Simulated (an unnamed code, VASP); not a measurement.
## Ni2N: VASP beside the unnamed code

The input INCAR:

```
PREC = Accurate ; ENCUT = 600
EDIFF = 1E-6 ; ISMEAR = 0
SIGMA = 0.1 ; LREAL = False
LASPH = True ; NELM = 80
ALGO = Normal ; ISIF = 3
LWAVE = False ; LCHARG = False
GGA = PE ; IBRION = 2
NSW = 90 ; EDIFFG = -0.04
```

File KPOINTS:

```
Automatic mesh
0
Gamma
  6 6 6
```

File POSCAR:

```
Ni2N
1.0
    0.0000000000      2.9902099065      2.9902099065
    2.9902099065      0.0000000000      2.9902099065
    2.9902099065      2.9902099065      0.0000000000
Ni N
4 2
Direct
    0.6250000000      0.6250000000      0.6250000000
    0.1250000000      0.6250000000      0.6250000000
    0.6250000000      0.6250000000      0.1250000000
    0.6250000000      0.1250000000      0.6250000000
    0.0000000000      0.0000000000      0.0000000000
    0.2500000000      0.2500000000      0.2500000000
```

Input for the unnamed code:

```yaml
crystal:
  lattice:
    - [0.0, 2.9902099065, 2.9902099065]
    - [2.9902099065, 0.0, 2.9902099065]
    - [2.9902099065, 2.9902099065, 0.0]
  atoms:
    - { symbol: Ni, position: [0.625, 0.625, 0.625] }
    - { symbol: Ni, position: [0.125, 0.625, 0.625] }
    - { symbol: Ni, position: [0.625, 0.625, 0.125] }
    - { symbol: Ni, position: [0.625, 0.125, 0.625] }
    - { symbol: "N", position: [0.0, 0.0, 0.0] }
    - { symbol: "N", position: [0.25, 0.25, 0.25] }
basis:
  ecutwfc: 420
kpoints:
  mp_grid: { grid: [6, 6, 6] }
hamiltonian:
  xc: pbe
scf:
  occupations: { method: gaussian, width: 0.1 }
  lower_state_search: "off"
output:
  forces: true
  stress: true
  eigenvalues: true
relax:
  adjacent_minimum: "off"
  f_tol: 0.04
  max_steps: 70
  cell: { stress_tol: 0.4 }
```

Alike in both runs: task relaxation of cell and atoms; functional PBE; k mesh 6 × 6 × 6; occupations gaussian, width 0.1 eV; no spin polarisation.

|  | VASP | unnamed code |
| --- | --- | --- |
| version | VASP 6.6.1 | unnamed code |
| potentials or method | VASP PAW PBE potentials, release 64 (Ni, N) | scalar-relativistic, plane waves, PAW |
| plane-wave cutoff (eV) | 600 | 420 |
| valence electrons in the cell | 50 | 82 |

```tsv
	VASP	unnamed code	unnamed code less VASP
gap on the k mesh at the Fermi level, each at its own relaxed structure (eV)	none	none	-
relaxed volume (Å³/atom)	10.99	11.00	+0.010
relaxed cell length with the largest relative difference (Å)	4.535	4.536	+0.0014
energy change over the relaxation (meV/atom)	-284	-290	-6.2
```

A gap of «none» marks a metal or a gap that the smearing closes. The two sets of potentials don't hold the same shells in valence.

Caveats: the volume moved by over 15 % (VASP); the run has no spin polarisation. Spin polarisation is off, so any magnetic state and its effect on volume and gap are missing.

How long it took:

|  | VASP | unnamed code |
| --- | --- | --- |
| wall time | not given | 22 s |
| run on | 1 core | 1 thread |
| processor | AMD EPYC 9R45 (Zen 5) | Intel Xeon Platinum 8488C (Sapphire Rapids) |
| launch command | `mpirun -np 1 vasp_std > vasp.out` | `dft run input.yaml --threads 1 --pin off --max-ram 2560MiB --backend cpu --events-out ev --progress --plain --runs-dir out` |

Each time is that of a single run on a host shared with other jobs, which can slow it. The unnamed code's time covers its whole relaxation, of 7 steps. The unnamed code was a development build.
